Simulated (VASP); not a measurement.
# PbI2Cl2 (P-3m1) in VASP: reference runs

How does PbI2Cl2 come out in PBE? The cell is run as given.

Everything below comes from runs of VASP 6.6.1. Logs are shortened: lines on timing, memory, paths and dates and some standing lists are left out, and cuts for length are marked.

## 1. Starting point

It takes space group P-3m1 (No. 164, trigonal). The conventional cell has a = 5.144 Å, b = 5.144 Å, c = 7.115 Å, α = 90.00°, β = 90.00°, γ = 120.00°. Pb (site symmetry -3m) is surrounded by 6 Cl at 3.38 Å. I (site symmetry 3m) has 1 Cl at 1.53 Å as nearest neighbours. Cl (site symmetry 3m) has 1 I at 1.53 Å as nearest neighbours.

The cell was built by a generator and needn't be a form met in nature.

## 2. Single point, PBE

INCAR reads:

```
SYSTEM = PbI2Cl2
ALGO = Normal
EDIFF = 1E-7
ENCUT = 520
GGA = PE
ISIF = 2
ISMEAR = -1
LASPH = .True.
LCHARG = .False.
LREAL = .False.
LWAVE = .False.
NBANDS = 29
NELM = 60
PREC = Accurate
SIGMA = 0.05
```

KPOINTS reads:

```
k-points
0
Gamma
  6 6 4
  0 0 0
```

POSCAR reads:

```
PbI2Cl2
1.0
    5.1443729900      0.0000000000      0.0000000000
   -2.5721865000      4.4551577000      0.0000000000
    0.0000000000      0.0000000000      7.1147638000
Pb I Cl
1 2 2
Direct
    0.0000000000      0.0000000000      0.0000000000
    0.3333333300      0.6666666700      0.5568568700
    0.6666666700      0.3333333300      0.4431431300
    0.3333333300      0.6666666700      0.7723165800
    0.6666666700      0.3333333300      0.2276834200
```

Potentials or basis: VASP PAW PBE potentials, release 64 (Pb_d, I, Cl).

Run with:

```console
$ cat potpaw_PBE.64/Pb_d/POTCAR potpaw_PBE.64/I/POTCAR potpaw_PBE.64/Cl/POTCAR > POTCAR
$ mpirun -np 1 vasp_std > vasp.out
```

OUTCAR:

```text
SYSTEM = PbI2Cl2
   EDIFF = 1E-7
   ENCUT = 520
   GGA = PE
   ISIF = 2
   ISMEAR = -1
   LASPH = .True.
   LREAL = .False.
   NELM = 60
   PREC = Accurate

 ion  position               nearest neighbor table
   1  0.000  0.000  0.000-   4 3.38   5 3.38   5 3.38   4 3.38   5 3.38   4 3.38
   2  0.333  0.667  0.557-   4 1.53   3 3.08   3 3.08   3 3.08
   3  0.667  0.333  0.443-   5 1.53   2 3.08   2 3.08   2 3.08
   4  0.333  0.667  0.772-   2 1.53   1 3.38   1 3.38   1 3.38
   5  0.667  0.333  0.228-   3 1.53   1 3.38   1 3.38   1 3.38

 -----------------------------------------------------------------------------
|                                                                             |
|           W    W    AA    RRRRR   N    N  II  N    N   GGGG   !!!           |
|           W    W   A  A   R    R  NN   N  II  NN   N  G    G  !!!           |
|           W    W  A    A  R    R  N N  N  II  N N  N  G       !!!           |
|           W WW W  AAAAAA  RRRRR   N  N N  II  N  N N  G  GGG   !            |
|           WW  WW  A    A  R   R   N   NN  II  N   NN  G    G                |
|           W    W  A    A  R    R  N    N  II  N    N   GGGG   !!!           |
|                                                                             |
|     The distance between some ions is very small. Please check the          |
|     nearest-neighbor list in the OUTCAR file.                               |
|     I HOPE YOU KNOW WHAT YOU ARE DOING!                                     |
|                                                                             |
 -----------------------------------------------------------------------------

  LATTYP: Found a hexagonal cell.
 ALAT       =     5.1443729900
 C/A-ratio  =     1.3830186524

  Lattice vectors:

 A1 = (   5.1443729900,   0.0000000000,   0.0000000000)
 A2 = (  -2.5721865000,   4.4551577000,   0.0000000000)
 A3 = (   0.0000000000,   0.0000000000,   7.1147638000)

Analysis of symmetry for initial positions (statically):
=====================================================================
 Subroutine PRICEL returns:
 Original cell was already a primitive cell.

 Routine SETGRP: Setting up the symmetry group for a
 hexagonal supercell.

 Subroutine GETGRP returns: Found 12 space group operations
 (whereof 12 operations were pure point group operations)
 out of a pool of 24 trial point group operations.

The static configuration has the point symmetry D_3d.

Analysis of symmetry for dynamics (positions and initial velocities):
=====================================================================
 Subroutine PRICEL returns:
 Original cell was already a primitive cell.

 Routine SETGRP: Setting up the symmetry group for a
 hexagonal supercell.

 Subroutine GETGRP returns: Found 12 space group operations
 (whereof 12 operations were pure point group operations)
 out of a pool of 24 trial point group operations.

The dynamic configuration has the point symmetry D_3d.

 Subroutine INISYM returns: Found 12 space group operations
 (whereof 12 operations are pure point group operations),
 and found     1 'primitive' translations

----------------------------------------------------------------------------------------

                                     Primitive cell

  volume of cell :     163.0632

  direct lattice vectors                    reciprocal lattice vectors
     5.144372990  0.000000000  0.000000000     0.194387149  0.112229473  0.000000000
    -2.572186500  4.455157700  0.000000000     0.000000000  0.224458946  0.000000000
     0.000000000  0.000000000  7.114763800     0.000000000  0.000000000  0.140552804

  length of vectors
     5.144372990  5.144372996  7.114763800     0.224458946  0.224458946  0.140552804

  position of ions in fractional coordinates (direct lattice)
     0.000000000  0.000000000  0.000000000
     0.333333330  0.666666670  0.556856870
     0.666666670  0.333333330  0.443143130
     0.333333330  0.666666670  0.772316580
     0.666666670  0.333333330  0.227683420

  ion indices of the primitive-cell ions
   primitive index   ion index
                 1           1
                 2           2
                 3           3
                 4           4
                 5           5

----------------------------------------------------------------------------------------

 KPOINTS: k-points

Automatic generation of k-mesh.
 Grid dimensions read from file:
 generate k-points for:    6    6    4

 Generating k-lattice:

  Cartesian coordinates                     Fractional coordinates (reciprocal lattice)
     0.032397858  0.018704912  0.000000000     0.166666667 -0.000000000  0.000000000
     0.000000000  0.037409824  0.000000000     0.000000000  0.166666667  0.000000000
     0.000000000  0.000000000  0.035138201     0.000000000  0.000000000  0.250000000

  Length of vectors
     0.037409824  0.037409824  0.035138201

  Shift w.r.t. Gamma in fractional coordinates (k-lattice)
     0.000000000  0.000000000  0.000000000

 Subroutine IBZKPT returns following result:
 ===========================================

 Found     24 irreducible k-points:

 Following reciprocal coordinates:
            Coordinates               Weight
  0.000000  0.000000  0.000000      1.000000
  0.166667 -0.000000  0.000000      6.000000
  0.333333  0.000000  0.000000      6.000000
  0.500000  0.000000  0.000000      3.000000
  0.166667  0.166667  0.000000      6.000000
  0.333333  0.166667  0.000000     12.000000
[... 16 lines left out ...]
  0.333333  0.166667  0.500000     12.000000
  0.333333  0.333333  0.500000      2.000000
   k-points           NKPTS =     24   k-points in BZ     NKDIM =     24   number of bands    NBANDS=     29
   number of dos      NEDOS =    301   number of ions     NIONS =      5
   total plane-waves  NPLWV =  86400
   dimension x,y,z NGX =    40 NGY =   40 NGZ =   54
   dimension x,y,z NGXF=    80 NGYF=   80 NGZF=  108
   ions per type =               1   2   2
   NGX,Y,Z   is equivalent  to a cutoff of  12.93, 12.93, 12.62 a.u.
   NGXF,Y,Z  is equivalent  to a cutoff of  25.85, 25.85, 25.24 a.u.
 SYSTEM =  PbI2Cl2
   PREC   = accura    normal or accurate (medium, high low for compatibility)
   ISTART =      0    job   : 0-new  1-cont  2-samecut
   ICHARG =      2    charge: 1-file 2-atom 10-const
   ISPIN  =      1    spin polarized calculation?
   LNONCOLLINEAR =      F non collinear calculations
   LSORBIT =      F    spin-orbit coupling
   LASPH  =      T    aspherical Exc in radial PAW
   ENCUT  =  520.0 eV  38.22 Ry    6.18 a.u.   9.57  9.57 13.23*2*pi/ulx,y,z
   NELM   =     60;   NELMIN=  2; NELMDL= -5     # of ELM steps
   EDIFF  = 0.1E-06   stopping-criterion for ELM
   LREAL  =      F    real-space projection
   EDIFFG = 0.1E-05   stopping-criterion for IOM
   NSW    =      0    number of steps for IOM
   IBRION =     -1    ionic relax: 0-MD 1-quasi-New 2-CG
   NFREE  =      0    steps in history (QN), initial steepest desc. (CG)
   ISIF   =      2    stress and relaxation
   ISYM   =      2    0-nonsym 1-usesym 2-fastsym
   POTIM  = 0.5000    time-step for ionic-motion
   TEBEG  =    0.0;   TEEND  =   0.0 temperature during run
   PSTRESS=    0.0 pullay stress
   NELECT =      42.0000    total number of electrons
   NUPDOWN=      -1.0000    fix difference up-down
   EMIN   =  10.00;   EMAX   =-10.00  energy-range for DOS
   EFERMI =   0.00;   METHOD = LEGACY
   ISMEAR =    -1;   SIGMA  =   0.05  broadening in eV -4-tet -1-fermi 0-gaus
   EFERMI_NEDOS =   21; number of points for ismear=-14 and -15
   IALGO  =     38    algorithm
   IMIX   =      4    mixing-type and parameters
     AMIX     =   0.40;   BMIX     =  1.00
     AMIX_MAG =   1.60;   BMIX_MAG =  1.00
  volume/ion in A,a.u.               =      32.61       220.08
  Fermi-wavevector in a.u.,A,eV,Ry     =   1.041612  1.968361 14.761713  1.084955
  Thomas-Fermi vector in A             =   2.176240
   LORBIT       =      0    0 simple, 1 ext, 2 COOP (PROOUT), +10 PAW based schemes
   GGA     = PE    functional components
   LHFCALC =     F    Hartree Fock is set to
   AEXX    =    0.0000 exact exchange contribution
   IVDW    =     0    specifies the selected vdW correction
   LEPSILON=     F    determine dielectric tensor
   LRPA    =     F    only Hartree local field effects (RPA)
 non-spin polarized calculation
  energy-cutoff  :      520.00
  volume of cell :      163.06
 maximum number of plane-waves:      4455
 NGX is ok and might be reduce to    40
   NGX = 19   NGY = 19   NGZ = 27

 number of electron      41.9999997 magnetization

 Free energy of the ion-electron system (eV)
  ---------------------------------------------------
  ext. energy  EPLUGINS =         0.00000000
  ---------------------------------------------------
  free energy    TOTEN  =        32.78582733 eV

  energy without entropy =       32.81379972  energy(sigma->0) =       32.79981353

 E-fermi :   5.6708     XC(G=0):  -8.3716

 val. band max:        5.6470075367   @ k =   0.3333   0.1667   0.5000
 cond. band min:       5.7205926525   @ k =   0.1667   0.1667   0.5000
 fundamental gap:      0.0735851158
 Fermi energy:         5.6708490970

 k-point     1 :       0.0000    0.0000    0.0000
  band No.  band energies     occupation
      1     -19.3780      2.00000
      2     -19.1380      2.00000
      3     -11.6522      2.00000
      4     -11.6522      2.00000
      5     -11.4932      2.00000
      6     -11.4932      2.00000
[... 21 lines left out ...]
     28       9.9281      0.00000
     29      10.5269      0.00000

 k-point     2 :       0.1667   -0.0000    0.0000
  band No.  band energies     occupation
      1     -19.3621      2.00000
      2     -19.1504      2.00000
      3     -11.6525      2.00000
      4     -11.6505      2.00000
      5     -11.4939      2.00000
      6     -11.4935      2.00000
[... 696 lines left out ...]
 k-point    24 :       0.3333    0.3333    0.5000
  band No.  band energies     occupation
      1     -19.2502      2.00000
      2     -19.2502      2.00000
      3     -11.6495      2.00000
      4     -11.6495      2.00000
      5     -11.4954      2.00000
      6     -11.4954      2.00000
[... 21 lines left out ...]
     28       9.3362      0.00000
     29      10.2208      0.00000

------------------------ aborting loop because EDIFF is reached ----------------------------------------

  FORCE on cell =-STRESS in cart. coord.  units (eV):
  Direction    XX          YY          ZZ          XY          YZ          ZX
  --------------------------------------------------------------------------------------
  -------------------------------------------------------------------------------------
  Total        8.1268541      8.1268541    271.3091021     -0.0000000      0.0000000     -0.0000000
  in kB       79.8503876     79.8503877   2665.7469992     -0.0000001      0.0000000     -0.0000000
  external PRESSURE =     941.8159248 kB  Pullay stress =       0.0000000 kB

 VOLUME and BASIS-vectors are now :
 -----------------------------------------------------------------------------
  energy-cutoff  :      520.00
  volume of cell :      163.06
      direct lattice vectors                 reciprocal lattice vectors
     5.144372990  0.000000000  0.000000000     0.194387149  0.112229473  0.000000000
    -2.572186500  4.455157700  0.000000000     0.000000000  0.224458946  0.000000000
     0.000000000  0.000000000  7.114763800     0.000000000  0.000000000  0.140552804

 POSITION                                       TOTAL-FORCE (eV/Angst)
 -----------------------------------------------------------------------------------
      0.00000      0.00000      0.00000         0.000000      0.000000      0.000000
     -0.00000      2.97011      3.96191        -0.000000      0.000000    -88.334057
      2.57219      1.48505      3.15286         0.000000     -0.000000     88.334057
     -0.00000      2.97011      5.49485         0.000000      0.000000     88.160962
      2.57219      1.48505      1.61991        -0.000000     -0.000000    -88.160962
 -----------------------------------------------------------------------------------
    total drift:                                0.000000      0.000000      0.000000

  FREE ENERGIE OF THE ION-ELECTRON SYSTEM (eV)
  ---------------------------------------------------
  free  energy   TOTEN  =        32.7858273312 eV

  energy  without entropy=       32.8137997247  energy(sigma->0) =       32.79981353
```

Run time: 95 s. Hardware: 1 thread of AMD EPYC 9R45 (Zen 5), shared host; peak memory 0.3 GiB.

Results:

```yaml
Free_energy: 32.7858 eV
Pressure: 94.2 GPa
Largest_force: 88.334 eV/Å
Band_gap_on_the_k_mesh: none (metal or under the smearing width)
```

Forces in eV/Å, atoms in the order of the input:
```
Pb    0.000   0.000   0.000
I     0.000   0.000 -88.334
I     0.000   0.000  88.334
Cl    0.000   0.000  88.161
Cl    0.000   0.000 -88.161
```

Levels at points of the mesh, in eV from the Fermi level:
```csv
k point,band 17,band 18,band 19,band 20,band 21,band 22,band 23,band 24,band 25,band 26
"(0.00, 0.00, 0.00)",-3.90,-3.90,-1.50,-1.50,-0.96,0.35,0.35,2.36,3.29,3.54
"(0.50, 0.00, 0.00)",-4.31,-3.28,-1.55,-0.27,-0.17,0.50,0.73,2.02,2.99,3.35
"(0.00, 0.00, 0.50)",-3.94,-3.94,-1.58,-1.58,-0.61,0.73,0.73,1.10,3.53,3.53
"(0.50, 0.00, 0.50)",-4.13,-3.34,-1.17,-0.89,-0.51,-0.22,1.54,2.18,3.17,3.25
```

Caveat: the pressure on the cell as given is tens of GPa; forces of over 1 eV/Å show positions far from the minimum, so gaps and moduli don't describe the material at rest. Spin-orbit coupling is left out, which matters for the levels of I, Pb.
